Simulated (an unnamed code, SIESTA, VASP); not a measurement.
# Code comparison for CsGeBr₃ (P1, 5 atoms in the cell)

Self-consistent single point.

```
CsGeBr3
1.0
    5.53333     0.00000     0.00000
    0.00000     5.53333     0.00000
    0.00000     0.00000     5.53333
Cs Ge Br
1 1 3
Cartesian
  0.00979   0.01852  -0.00627
  2.78745   2.65653   2.82679
  2.83892   2.88555  -0.01135
  0.02491   2.82372   2.72220
  2.63892  -0.08432   2.76863
```

Shared settings, as the unnamed code writes them: kpoints.mp_grid.grid = 3 3 3; magnetization.spin_orbit = true; scf.occupations.method = fermi_dirac; scf.occupations.width = 0.01 eV. Potentials and cutoffs stand in the table.

```tsv
code	model	pressure (GPa)	largest force (eV/Å)	gap on the mesh (eV)	cutoff
VASP	PBEsol, spin-orbit coupling, VASP's PBE PAW potentials (set 64)	-1.39	0.296	3.080	300 eV
SIESTA	GGA PBEsol with spin-orbit coupling, numerical atomic orbitals DZP, PseudoDojo PBEsol fully relativistic norm-conserving potentials (rewritten from UPF to PSML)	–	0.283	3.091	grid 300 Ry
unnamed code	PBEsol with spin-orbit coupling, PAW files made with PBE	-1.23	0.295	3.079	420 eV
```

Size of the force on each atom (eV/Å): Sizes of forces hide their directions.

| code | Cs1 | Ge2 | Br3 | Br4 | Br5 |
|---|---|---|---|---|---|
| VASP | 0.011 | 0.153 | 0.240 | 0.195 | 0.296 |
| SIESTA | 0.053 | 0.097 | 0.213 | 0.172 | 0.283 |
| unnamed code | 0.010 | 0.151 | 0.238 | 0.194 | 0.295 |

A dash marks a value that a program does not give, or that is left out as unsure.

Gaps are read on the mesh. This Γ-centred 3 × 3 × 3 mesh misses the zone corner R, where cubic halide perovskites such as this one have their band edges, so the gaps in the table are far larger than the true gap at this level. They only compare the programs at the same k-points.

The spread over the programs that give each value: pressure within 0.16 GPa; largest force within 0.013 eV/Å; gap on the mesh within 0.012 eV.

SIESTA uses small atom-centred bases, whose incompleteness enters pressures, forces and empty levels differently from a plane-wave cutoff. The unnamed code's pressure is given at a fixed set of plane waves, as the other plane-wave codes print theirs. In the force vectors, SIESTA (by 0.081) lies more than 0.08 eV/Å from the median of the plane-wave programs.

VASP's run is marked for a possible Pulay error in its stress at this cutoff; no cutoff test was made.

The starting cell comes from a database of computed structures (which also holds hypothetical and non-ambient phases and stackings), without a prior relaxation at this level. Its atoms were displaced at random from the sites of space group no. 221.

Keys are those of the unnamed code.
